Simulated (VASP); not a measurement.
GaAs (space group P6_3mc): computed properties

Level of theory: PBEsol GGA, VASP's PBE PAW potentials (set 64) (plane waves; VASP 6.6.1).

```json
{
  "space_group": "P6_3mc (186)",
  "cell": "a = b = 3.9873 Å, c = 6.5725 Å, α = β = 90.00°, γ = 120.00°",
  "volume_per_atom": "22.62 Å³/atom",
  "band gap (over mesh and band path)": "0.45 eV",
  "smallest direct gap (over mesh and band path)": "0.45 eV",
  "hill_bulk_modulus": "69.7 GPa",
  "hill_shear_modulus": "42.8 GPa",
  "Poisson's ratio": "0.245",
  "band_edge_character_without_spin_orbit_coupling": "direct, Γ to Γ",
  "band_gap_with_spin_orbit_coupling": "0.34 eV",
  "density": "5.31 g/cm³",
  "C11": "133 GPa",
  "C12": "45.7 GPa",
  "C13": "28.7 GPa",
  "C33": "155 GPa",
  "C44": "34.6 GPa",
  "C66": "43.7 GPa"
}
```

Space group P6₃mc (No. 186); a = b = 3.9873 Å, c = 6.5725 Å, α = β = 90.00°, γ = 120.00°

| atom | site | symmetry | x | y | z |
|---|---|---|---|---|---|
| Ga | 2b | 3m. | 0.6667 | 0.3333 | 0.4999 |
| As | 2b | 3m. | 0.3333 | 0.6667 | 0.3741 |

The structure comes from a computed database's GaAs entry (P6_3mc); how it stands against other phases isn't given here. It was relaxed first. Symmetry was kept, so distortions that lower it aren't found.
